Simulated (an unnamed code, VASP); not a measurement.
## Cross-check of MoS2 between VASP and the unnamed code

Wanted: the spread between two codes on one cell, functional and k mesh. The cell is taken from a series of runs on this material, whose earlier steps may have relaxed, scaled, displaced or heated it; both programs get it as it stands.

Main program and level: unnamed code; plane waves, with VASP 6.6.1 beside it; zone-centre phonons at PBEsol.

## Step 1: The starting structure

The cell holds 3 atoms: 1 Mo and 2 S. Cell: a = 3.141 Å, b = 3.070 Å, c = 30.000 Å, α = 90.0°, β = 90.0°, γ = 120.8°. Vacuum lies along c.

## Step 2: unnamed code: zone-centre phonons, PBEsol

The unnamed code runs on its PAW soft_1 files.

Second derivatives magnify differences that forces hide, and they need a tight electronic threshold.

Contents of input.yaml:

```yaml
crystal:
  lattice:
    - [3.1406000642, 0.0, 0.0]
    - [-1.5703000321, 2.6382442555, 0.0]
    - [0.0, 0.0, 30.0]
  atoms:
    - { symbol: Mo, position: [0.331999636, 0.6639992721, 0.3333333333] }
    - { symbol: S, position: [0.6673335154, 0.3346670307, 0.3858317814] }
    - { symbol: S, position: [0.6673335154, 0.3346670307, 0.2808348852] }
  periodic: [true, true, false]
kpoints:
  mp_grid: { grid: [12, 12, 1] }
hamiltonian:
  xc: pbesol
  pseudopotentials: { kind: paw, paw: { folder: soft_1 }, xc_functional: pbe }
scf:
  occupations: { method: fixed }
output:
  eigenvalues: true
phonons:
  method: dfpt
```

Started as:

```
> dft run input.yaml --threads 4 --pin off --max-ram 16384MiB --backend cpu --events-out ev --progress --plain --runs-dir out
```

Numbers of over 12 decimals in the logs are rounded to 6 here.

What it wrote:

```text
zone centre: on kpoints.mp_grid the ground state, and the responses unless they are solved on pairs of k-points, stand on 43 of the mesh's 144 k-points, reduced under 2 symmetry operations, with k and −k counted as one. Each operation leaves every solved displacement unchanged or reverses it
Engine: dft, x86_64-unknown-linux-gnu
Pseudopotentials: kind: paw
Pseudopotential: Mo, paw, valence charge 14, recommended cutoff 420 eV (normal), soft_1/Mo.paw
Pseudopotential: S, paw, valence charge 6, recommended cutoff 420 eV (normal), soft_1/S.paw
Functional definition: PBEsol
  exchange = pbesol_x
  correlation = pbesol_c
Crystal: 3 atoms, lattice volume = 248.570 Å³
Basis set: ecut = 420 eV, 4825 PW (Γ), exchange–correlation on 48×48×432 points (8 copies of the dense FFT grid, shifted against one another)
Bands: 17, of which v1, the nominal top of the filled ones, is band 13 counted from 1 (12 counted from 0)
Symmetry: 4 space group operations
k-points: 43 of 144 (irreducible under 2 space group operations, time reversal used)
Non-local potential: Mo, projectors of the file, l = 0: 3, l = 1: 2, l = 2: 2, l = 3: 1
Non-local potential: S, projectors of the file, l = 0: 2, l = 1: 2, l = 2: 1
PAW form: soft (Blöchl's): semilocal exchange-correlation on the pseudo side does not see the compensation charge
PAW frozen core: Mo, regenerated for the run's functional, and the local potential with it (the file was generated under x = pbe(κ = 0.804, μ = 0.219515), c = pbe(β = 0.066725))
PAW frozen core: S, regenerated for the run's functional, and the local potential with it (the file was generated under x = pbe(κ = 0.804, μ = 0.219515), c = pbe(β = 0.066725))
PAW one-centre angular grid: Mo, 590 points (default); XC on 64 Gauss nodes
PAW one-centre angular grid: S, 110 points (default); XC on 64 Gauss nodes
Initial density: superposition of atomic densities (neutral atoms: chi_scale 0, normalization atom)
Initial wavefunctions: pseudopotential atomic-orbital guess
Functional: x = pbesol(κ = 0.804, μ = 0.123457), c = pbesol(β = 0.046)
SCF iter   1: F=—  HF=-6671.499895 eV  |F-HF|=—  |Δ(HF+E_count)|=         —  Δρ=3.90e-2  dr2=5.31e0  ethr=3.10e-3  ⟨swp⟩=7.5  Hψ=5369  notcnv=0  defer=63
preconditioner: auto → none  [insulator: Δε(μ)=1.783 eV  Ē_g=9.092 eV  n_scr=16 (ndim 8)  ℏωp=10.0 eV  f_vac=0.758  ε∞_Penn≈2.2]
SCF iter   2: F=—  HF=-6672.208734 eV  |F-HF|=—  |Δ(HF+E_count)|=   7.09e-1  Δρ=4.75e-2  dr2=1.61e1  ethr=3.10e-3  ⟨swp⟩=5.6  Hψ=2927  notcnv=0  defer=79  recentre
SCF iter   3: F=—  HF=-6670.458663 eV  |F-HF|=—  |Δ(HF+E_count)|=    1.75e0  Δρ=2.07e-2  dr2=1.68e0  ethr=3.10e-3  ⟨swp⟩=5.8  Hψ=2692  notcnv=0  defer=72
SCF iter   4: F=—  HF=-6670.144627 eV  |F-HF|=—  |Δ(HF+E_count)|=   3.14e-1  Δρ=5.53e-3  dr2=3.38e-2  ethr=3.10e-3  ⟨swp⟩=4.2  Hψ=2079  notcnv=0  defer=73
SCF iter   5: F=—  HF=-6670.141390 eV  |F-HF|=—  |Δ(HF+E_count)|=   3.24e-3  Δρ=2.04e-3  dr2=1.80e-2  ethr=1.30e-4  ⟨swp⟩=4.0  Hψ=1852  notcnv=0  defer=84
SCF iter   6: F=—  HF=-6670.138169 eV  |F-HF|=—  |Δ(HF+E_count)|=   3.22e-3  Δρ=3.31e-4  dr2=2.05e-4  ethr=6.91e-5  ⟨swp⟩=3.6  Hψ=1446  notcnv=0  defer=84
SCF iter   7: F=—  HF=-6670.138105 eV  |F-HF|=—  |Δ(HF+E_count)|=   6.36e-5  Δρ=5.94e-5  dr2=1.60e-5  ethr=7.90e-7  ⟨swp⟩=3.8  Hψ=1853  notcnv=0  defer=84
SCF iter   8: F=—  HF=-6670.138105 eV  |F-HF|=—  |Δ(HF+E_count)|=   1.61e-7  Δρ=1.36e-5  dr2=3.26e-7  ethr=6.15e-8  ⟨swp⟩=3.3  Hψ=1372  notcnv=0  defer=84
SCF iter   9: F=—  HF=-6670.138098 eV  |F-HF|=—  |Δ(HF+E_count)|=   6.89e-6  Δρ=3.28e-6  dr2=2.04e-8  ethr=1.25e-9  ⟨swp⟩=4.0  Hψ=1860  notcnv=0  defer=82
SCF iter  10: F=—  HF=-6670.138098 eV  |F-HF|=—  |Δ(HF+E_count)|=   4.83e-9  Δρ=7.07e-7  dr2=1.10e-9  ethr=7.84e-11  ⟨swp⟩=3.2  Hψ=1515  notcnv=0  defer=81
SCF iter  11: F=-6670.138098 eV  HF=-6670.138098 eV  |F-HF|=1.55e-11  |Δ(HF+E_count)|=  2.16e-10  Δρ=1.06e-7  dr2=4.90e-11  ethr=1.00e-12  ⟨swp⟩=23.0  Hψ=9861  notcnv=0
SCF 1 converged in 11 iterations: F = -6670.138098 eV  dr2 = 4.90e-11
  greatest PAW one-centre occupation: 0.999 electrons in one spin orbital (limit 2), on the Mo atom at site 0 (counted from 0), in its partial waves of l = 0
DFPT response loops at Γ: preconditioner auto → none (the input reference at scf.mixing.eps_inf says where Resta's filter doesn't serve); β = 0.50; Broyden in place of MSR1
SCF converged after 11 iterations
Free energy (F): -6670.138098 eV
Harris-Foulkes:  -6670.138098 eV  (|F-HF|=1.55e-11)
Internal energy: -6670.138098 eV  (E = F + TS)
E sigma→0 (E₀):  -6670.138098 eV
Fermi energy:    -5.891338 eV
--- Per-component energies (eV) ---
  E_band       = -575.841956
  E_kinetic    = 636.717958
  E_local      = -46546.828776  (includes V_loc(G=0)·N_el)
  E_nonlocal   = 219.208707
  E_hartree    = 22840.624643
  E_xc         = -352.614948
  E_vxc        = -386.181020  (∫ρ·V_xc dr)
  E_paw        = -4338.753234  (= ΣΔE_a)
  E_vpaw       = -180.007407  (= ΣTr[D̂ρ^β])
  E_aug_tail   = 0.000041  (compensation charges beyond the density's cutoff)
  E_ewald      = 20871.174312
  E_core_change = 0.333199  (= ΣΔE_core)
  E_smearing   = -0.000000  (= −TS)
  E_closure    = 0.000000  (closes the sum)
  Σ components = -6670.138098   (vs F -6670.138098, Δ=0.00e0)
--- Band table (eV; the first three rows and the last of 43) ---
  k-point 0: bands = [... 9 lower, -7.9493, -7.3530, -7.1340, -6.1823, -2.9761, -2.8046, -2.8020, -2.5158]
  k-point 1: bands = [... 9 lower, -8.3069, -7.5527, -6.9510, -6.1979, -2.9976, -2.9442, -2.8654, -2.7708]
  k-point 2: bands = [... 9 lower, -8.1362, -8.0143, -6.9528, -6.3379, -3.4697, -3.2515, -3.1328, -2.3220]
  k-point 42: bands = [... 9 lower, -9.3071, -9.0365, -7.6641, -6.3141, -3.6265, -2.9105, -2.7589, -0.9691]
--- Phonons (Γ-DFPT): 6 representative perturbations + reference, on 43 of 144 k-points (Σ response iterations 28) ---
  k mesh reduced under 2 symmetry operations, with k and −k counted as one. Each operation leaves every solved displacement unchanged or reverses it
  ASR residual: 2.077e-4 → 0.000e0 eV/Å²; symmetrization residual: 5.903e-6 eV/Å²
  ASR residual per site (eV/Å²): 2.08e-4 2.93e-5 2.93e-5
  Γ frequencies (cm⁻¹): 0.00 0.00 0.00 287.20 290.59 388.73 393.98 410.81 478.17
  non-analytic LO–TO correction: not included (Born effective charges unavailable; polar crystals: no LO–TO splitting at Γ)
```

Run time: 27 s. Hardware: 4 threads of Intel Xeon Platinum 8488C (Sapphire Rapids), shared host; peak memory 1.1 GiB.

(Continued in part 2 of 3.)

[Lines on the potential files, build, host, timing and source positions are cut from VASP's logs without a mark.]

[Logs are printed without paths, hosts, clocks, repeated set-up lines and the standing remarks that a program may print on its own settings, such as how far it seeks lower states.]

[Hosts, paths, dates, database ids (printed as entryN), source tags and the programs' standing remarks are cut or masked in the printed files.]
